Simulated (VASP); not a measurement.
Data:

```xyz
2
Lattice="0.0000 2.9112 2.9112 2.9112 0.0000 2.9112 2.9112 2.9112 0.0000" Properties=species:S:1:pos:R:3 pbc="T T T"
Eu     0.0000     0.0000     0.0000
S      2.9112     2.9112     2.9112
```

These are SCAN meta-GGA, VASP's PBE PAW potentials (set 64) (plane waves; VASP) values and carry that method's errors. Run with 520 eV cut-off, 9×9×9 Γ-centred mesh, tetrahedra with Blöchl corrections, potentials Eu_2 S.

The 4f electrons are frozen in the core of the lanthanide potential, so 4f levels, which can set the real gap, and their magnetism are missing.

### Question
Give the energies of bands 5 to 10 at the high-symmetry points, in eV from the valence-band maximum.

### Answer

```
band     Γ      X      U      L      W
----  ----  -----  -----  -----  -----
5     0.00  -1.37  -1.61  -2.96  -1.63
6     0.00  -0.44  -1.30  -1.45  -1.16
7     0.00  -0.44  -0.96  -1.45  -1.16
8     4.48   2.31   3.85   6.28   5.19
9     4.48   6.82   7.37   7.06   5.19
10    4.48   7.22   8.00   7.66   7.40
```

The gap is indirect, 2.31 eV, from the valence maximum at Γ to the conduction minimum at X.

The compound is EuS in the rock salt structure. It was relaxed first, which changed the volume by -7 %.
